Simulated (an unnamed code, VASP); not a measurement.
## RePd (Pd-Re stack, (100) layers): VASP beside the unnamed code

One calculation is typed for both programs; each brings its own data sets. How far apart do they land? The cell is taken from a series of runs on this material, whose earlier steps may have relaxed, scaled, displaced or heated it; both programs get it as it stands.

Method: plane waves, with VASP 6.6.1 beside it; PBE, in the unnamed code.

### Step 1. Set-up

The cell holds 2 atoms: 1 Pd and 1 Re. Cell: a = 2.623 Å, b = 2.623 Å, c = 27.689 Å, α = 90.0°, β = 90.0°, γ = 90.0°. It derives from RePd. Vacuum lies along c.

### Step 2. The unnamed code: zone-centre phonons, PBE

The unnamed code runs on its PAW soft_1 files.

Second derivatives magnify differences that forces hide, and they need a tight electronic threshold.

input.yaml reads:

```yaml
crystal:
  lattice:
    - [2.6230435308, 0.0, 0.0]
    - [0.0, 2.6230435308, 0.0]
    - [0.0, 0.0, 27.6888403229]
  atoms:
    - { symbol: Pd, position: [0.0, 0.0, 0.1980767526] }
    - { symbol: Re, position: [0.5, 0.5, 0.2694191717] }
  periodic: [true, true, false]
kpoints:
  mp_grid: { grid: [20, 20, 1] }
hamiltonian:
  xc: pbe
  pseudopotentials: { kind: paw, paw: { folder: soft_1 } }
scf:
  occupations: { method: fermi_dirac, width: 0.1 }
output:
  eigenvalues: true
phonons:
  method: dfpt
  qpoints: [[0, 0, 0], [0.0, 0.25, 0.0], [0.0, 0.5, 0.0]]
```

Launch:

```sh
dft run input.yaml --threads 4 --pin off --max-ram 12288MiB --backend cpu --events-out ev --progress --plain --runs-dir out
```

Numbers of over 12 decimals in the logs are rounded to 6 here.

The program printed:

```text
Engine: dft, aarch64-unknown-linux-gnu
Pseudopotentials: kind: paw
Pseudopotential: Pd, paw, valence charge 18, recommended cutoff 420 eV (normal), soft_1/Pd.paw
Pseudopotential: Re, paw, valence charge 15, recommended cutoff 420 eV (normal), soft_1/Re.paw
Functional definition: PBE
  parameter kappa = 0.804
  parameter beta = 0.066725
  exchange = pbe_x(kappa = kappa, mu = beta*pi^2/3)
  correlation = pbe_c(beta = beta)
Crystal: 2 atoms, lattice volume = 190.509 Å³
Basis set: ecut = 420 eV, 3753 PW (Γ), exchange–correlation on 36×36×384 points (8 copies of the dense FFT grid, shifted against one another)
Bands: 21, of which v1, the nominal top of the filled ones, is band 17 counted from 1 (16 counted from 0)
Symmetry: 8 space group operations
k-points: 66 of 400
Non-local potential: Pd, projectors of the file, l = 0: 2, l = 1: 2, l = 2: 2, l = 3: 1
Non-local potential: Re, projectors of the file, l = 0: 3, l = 1: 2, l = 2: 2, l = 3: 1
PAW form: soft (Blöchl's): semilocal exchange-correlation on the pseudo side does not see the compensation charge
PAW one-centre angular grid: Pd, 590 points (default); XC on 64 Gauss nodes
PAW one-centre angular grid: Re, 590 points (default); XC on 64 Gauss nodes
Initial density: superposition of atomic densities (neutral atoms: chi_scale 0, normalization atom)
Initial wavefunctions: pseudopotential atomic-orbital guess
Functional: x = pbe(κ = 0.804, μ = 0.219515), c = pbe(β = 0.066725)
SCF iter   1: F=—  HF=-17845.685356 eV  |F-HF|=—  |Δ(HF+E_count)|=         —  Δρ=1.41e-1  dr2=1.84e2  ethr=3.10e-3  ⟨swp⟩=13.5  Hψ=11844  notcnv=0
preconditioner: auto → LDOS  [metal: Δε(μ)=0.030 eV  Ē_g=5.777 eV  σ=0.100 eV  W_gap=0.07  n_scr=16 (ndim 8)  ℏωp=11.1 eV  f_vac=0.774  D(μ)=4.01/eV (n_scr^D=16)  β→1.0]
SCF iter   2: F=—  HF=-17842.289517 eV  |F-HF|=—  |Δ(HF+E_count)|=    3.40e0  Δρ=7.16e-2  dr2=1.20e1  ethr=3.10e-3  ⟨swp⟩=5.2  Hψ=5104  notcnv=0
SCF iter   3: F=—  HF=-17839.748388 eV  |F-HF|=—  |Δ(HF+E_count)|=    2.54e0  Δρ=1.34e-2  dr2=8.34e-1  ethr=3.10e-3  ⟨swp⟩=5.0  Hψ=5029  notcnv=0
SCF iter   4: F=—  HF=-17839.742058 eV  |F-HF|=—  |Δ(HF+E_count)|=   6.33e-3  Δρ=4.95e-3  dr2=3.51e-2  ethr=2.53e-3  ⟨swp⟩=3.7  Hψ=2861  notcnv=0
SCF iter   5: F=—  HF=-17839.768579 eV  |F-HF|=—  |Δ(HF+E_count)|=   2.65e-2  Δρ=1.55e-3  dr2=1.68e-2  ethr=1.07e-4  ⟨swp⟩=4.0  Hψ=3679  notcnv=0
SCF iter   6: F=—  HF=-17839.768765 eV  |F-HF|=—  |Δ(HF+E_count)|=   1.86e-4  Δρ=5.24e-4  dr2=8.54e-4  ethr=5.10e-5  ⟨swp⟩=2.7  Hψ=2415  notcnv=0
SCF iter   7: F=—  HF=-17839.768963 eV  |F-HF|=—  |Δ(HF+E_count)|=   1.98e-4  Δρ=2.11e-4  dr2=1.71e-4  ethr=2.59e-6  ⟨swp⟩=3.5  Hψ=3222  notcnv=0
SCF iter   8: F=—  HF=-17839.769065 eV  |F-HF|=—  |Δ(HF+E_count)|=   1.02e-4  Δρ=4.54e-5  dr2=4.07e-6  ethr=5.17e-7  ⟨swp⟩=3.3  Hψ=2564  notcnv=0
SCF iter   9: F=—  HF=-17839.769067 eV  |F-HF|=—  |Δ(HF+E_count)|=   1.71e-6  Δρ=1.14e-5  dr2=5.19e-7  ethr=1.23e-8  ⟨swp⟩=4.0  Hψ=3433  notcnv=0
SCF iter  10: F=—  HF=-17839.769068 eV  |F-HF|=—  |Δ(HF+E_count)|=   1.51e-6  Δρ=3.20e-6  dr2=6.97e-8  ethr=1.57e-9  ⟨swp⟩=3.5  Hψ=2893  notcnv=0
SCF iter  11: F=—  HF=-17839.769068 eV  |F-HF|=—  |Δ(HF+E_count)|=   8.66e-8  Δρ=1.55e-6  dr2=8.82e-9  ethr=2.11e-10  ⟨swp⟩=3.5  Hψ=2824  notcnv=0
SCF iter  12: F=—  HF=-17839.769068 eV  |F-HF|=—  |Δ(HF+E_count)|=   6.57e-9  Δρ=2.31e-7  dr2=1.01e-10  ethr=2.67e-11  ⟨swp⟩=3.5  Hψ=2895  notcnv=0
SCF iter  13: F=-17839.769068 eV  HF=-17839.769068 eV  |F-HF|=6.15e-10  |Δ(HF+E_count)|=   3.66e-9  Δρ=5.92e-8  dr2=4.44e-12  ethr=1.00e-12  ⟨swp⟩=17.9  Hψ=13405  notcnv=0
SCF 1 converged in 13 iterations: F = -17839.769068 eV  dr2 = 4.44e-12
  greatest PAW one-centre occupation: 1.000 electrons in one spin orbital (limit 2), on the Re atom at site 1 (counted from 0), in its partial waves of l = 0
NSCF: frozen V_eff on 66 k-points
WARN: eigensolver did not converge (k=8): 1 band(s) unlocked after 2 eigensolves, warm-restarted (20 sweeps on the last) at ethr=1.37e-12 eV (storage-precision floor; scheduled 1.00e-12 eV) (lowest unlocked band 20, counted from 0; max residual 1.46e-5 eV among the unlocked bands, 1.46e-5 eV over every band; other slots of this pass that fall short are told together in one closing line; warning suppressed until the next SCF loop or pass starts)
WARN: eigensolver did not converge in 28 slots of this pass, the one above among them; of largest residual over every band (k=64): 1 band(s) unlocked (lowest unlocked band 20, counted from 0; max residual 3.65e-2 eV among the unlocked bands, 3.65e-2 eV over every band); of lowest unlocked band (k=8): band 20
NSCF: frozen V_eff on 121 k-points
DFPT response loops at q = (0, 0, 0) (fractional): preconditioner auto → none (partly filled bands, converged f_vac=0.774); β = 0.50; Broyden in place of MSR1
NSCF: frozen V_eff on 440 k-points
DFPT response loops at q = (0, 0.25, 0) (fractional): mixed as the last ones told, above
NSCF: frozen V_eff on 242 k-points
DFPT response loops at q = (0, 0.5, 0) (fractional): mixed as the last ones told, above
SCF converged after 13 iterations
Free energy (F): -17839.769068 eV
Harris-Foulkes:  -17839.769068 eV  (|F-HF|=6.15e-10)
Internal energy: -17839.691219 eV  (E = F + TS)
E sigma→0 (E₀):  -17839.730144 eV
Entropy (-TS):   -0.077850 eV (-38.925 meV/atom)
Fermi energy:    -4.934244 eV
--- Per-component energies (eV) ---
  E_band       = -1097.714276
  E_kinetic    = 968.834264
  E_local      = -84278.903487  (includes V_loc(G=0)·N_el)
  E_nonlocal   = 452.900651
  E_hartree    = 41399.997894
  E_xc         = -492.200966
  E_vxc        = -461.417177  (∫ρ·V_xc dr)
  E_paw        = -12516.138213  (= ΣΔE_a)
  E_vpaw       = -579.124635  (= ΣTr[D̂ρ^β])
  E_aug_tail   = 0.000283  (compensation charges beyond the density's cutoff)
  E_ewald      = 36625.818355
  E_smearing   = -0.077850  (= −TS)
  E_closure    = 0.000000  (closes the sum)
  Σ components = -17839.769068   (vs F -17839.769068, Δ=0.00e0)
--- Band table (eV; the first three rows and the last of 66) ---
  k-point 0: bands = [... 13 lower, -6.9666, -6.9666, -6.0605, -5.6884, -3.7381, -3.0987, -3.0987, -1.6331]
  k-point 1: bands = [... 13 lower, -6.9878, -6.9598, -5.9595, -5.7372, -4.0750, -3.0850, -2.7491, -1.7315]
  k-point 2: bands = [... 13 lower, -6.9776, -6.9411, -5.8743, -5.7799, -4.5186, -3.0489, -2.2146, -2.0033]
  k-point 65: bands = [... 13 lower, -5.7887, -5.7887, -4.4841, -3.6447, 0.7398, 0.7898, 0.7898, 5.5950]
--- Phonons (Γ-DFPT): 4 representative perturbations + reference (Σ response iterations 21) ---
  ASR residual: 1.022e-3 → 0.000e0 eV/Å²; symmetrization residual: 6.092e-5 eV/Å²
  ASR residual per site (eV/Å²): 7.44e-5 1.02e-3
  Γ frequencies (cm⁻¹): 0.00 0.00 0.00 113.59 113.59 165.80
  non-analytic LO–TO correction: not included (Born effective charges unavailable; polar crystals: no LO–TO splitting at Γ)
--- Phonons (arbitrary-q DFPT): 3 explicit q-points ---
  q = [0, 0, 0] (of the zone-centre solve; hermiticity 1.78e-5, symmetrization 2.19e-12): -0.00 -0.00 0.00 113.59 113.59 165.80
  q = [0, 0.25, 0] (6 solved perturbations on 220 of 400 k-point pairs; hermiticity 7.63e-6, symmetrization 4.43e-9): -26.34 49.46 91.09 93.32 163.04 190.70
  q = [0, 0.5, 0] (6 solved perturbations on 121 of 400 k-point pairs; hermiticity 3.30e-6, symmetrization 2.18e-9): -64.68 10.92 62.48 111.63 158.18 248.80
  sum rule: each row above includes the acoustic sum rule's correction from the zone centre's row sums; it moved no ω² by more than (1.22 cm⁻¹)²
```

The job ended after 5.7 min (4 threads of Arm Neoverse V1, shared host; peak memory 2 GiB).

Reading the cycles: dr2 is the Hartree energy of the density residual (eV), the measure of convergence; HF is the Harris–Foulkes estimate of the energy, which meets the free energy F at convergence.

[end of part 1 of 2]

[Lines on the potential files, build, host, timing and source positions are cut from VASP's logs without a mark.]

[Logs are printed without paths, hosts, clocks, repeated set-up lines and the standing remarks that a program may print on its own settings, such as how far it seeks lower states.]

[Hosts, paths, dates, database ids (printed as entryN), source tags and the programs' standing remarks are cut or masked in the printed files.]

[VASP runs that did not converge can be left out without a line of their own.]
